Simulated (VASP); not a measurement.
Here is the system:

```xyz
4
Lattice="3.7262 0.0000 0.0000 0.0000 3.7262 0.0000 0.0000 0.0000 3.7262" Properties=species:S:1:pos:R:3 pbc="T T T"
Mn     0.0000     0.0000     0.0000
Zn     0.0000     1.8631     1.8631
Zn     1.8631     0.0000     1.8631
Zn     1.8631     1.8631     0.0000
```

Method: PBEsol GGA, VASP's PBE PAW potentials (set 64) (plane waves; VASP). Run with 300 eV cut-off, 6×6×6 Γ-centred mesh, Fermi-Dirac smearing of 0.10 eV, potentials Mn_pv Zn.

The run has a spin-polarised start. Other spin orders were not tried in this run.

**Question.** Give the spin-up energies of bands 17 to 30 at the high-symmetry points, in eV from the Fermi level.

**Answer.** 
```tsv
band	Γ	X	M	R
17	-6.48	-6.78	-6.93	-6.55
18	-6.48	-6.77	-6.92	-6.55
19	-6.48	-6.77	-5.98	-3.13
20	-2.22	-6.48	-4.18	-2.99
21	-2.22	-2.25	-3.95	-2.99
22	-1.09	-2.13	-3.95	-2.99
23	-1.09	-2.13	-1.83	-2.19
24	-1.09	-1.27	-1.83	-2.19
25	-0.21	-1.12	-1.31	-2.19
26	-0.21	4.09	-0.57	-1.15
27	-0.21	4.09	-0.16	-1.15
28	4.54	4.18	6.12	1.82
29	4.54	4.18	7.60	1.82
30	5.08	4.68	7.60	1.82
```

**Question.** Give the spin-down energies of bands 17 to 30 at the high-symmetry points, in eV from the Fermi level.

**Answer.** 
```json
[
 {"band": "17", "Γ": "-6.50", "X": "-6.80", "M": "-6.96", "R": "-6.57"},
 {"band": "18", "Γ": "-6.50", "X": "-6.79", "M": "-6.92", "R": "-6.57"},
 {"band": "19", "Γ": "-6.50", "X": "-6.76", "M": "-5.84", "R": "-3.22"},
 {"band": "20", "Γ": "-0.60", "X": "-6.50", "M": "-3.96", "R": "-2.31"},
 {"band": "21", "Γ": "-0.60", "X": "-0.64", "M": "-3.96", "R": "-2.31"},
 {"band": "22", "Γ": "-0.22", "X": "-0.64", "M": "-3.68", "R": "-2.31"},
 {"band": "23", "Γ": "-0.22", "X": "-0.40", "M": "-0.06", "R": "-2.15"},
 {"band": "24", "Γ": "-0.22", "X": "0.97", "M": "-0.06", "R": "-2.15"},
 {"band": "25", "Γ": "0.99", "X": "1.22", "M": "1.28", "R": "-2.15"},
 {"band": "26", "Γ": "0.99", "X": "4.22", "M": "1.61", "R": "1.46"},
 {"band": "27", "Γ": "0.99", "X": "4.22", "M": "1.67", "R": "1.46"},
 {"band": "28", "Γ": "5.45", "X": "4.57", "M": "6.01", "R": "3.28"},
 {"band": "29", "Γ": "5.48", "X": "4.79", "M": "7.73", "R": "3.28"},
 {"band": "30", "Γ": "5.48", "X": "4.79", "M": "7.73", "R": "3.28"}
]
```

It has no gap at this level: it comes out as a metal or semimetal.

The structure comes from a computed database's MnZn3 entry (Pm-3m); how it stands against other phases isn't given here. The cell was not relaxed at this level.
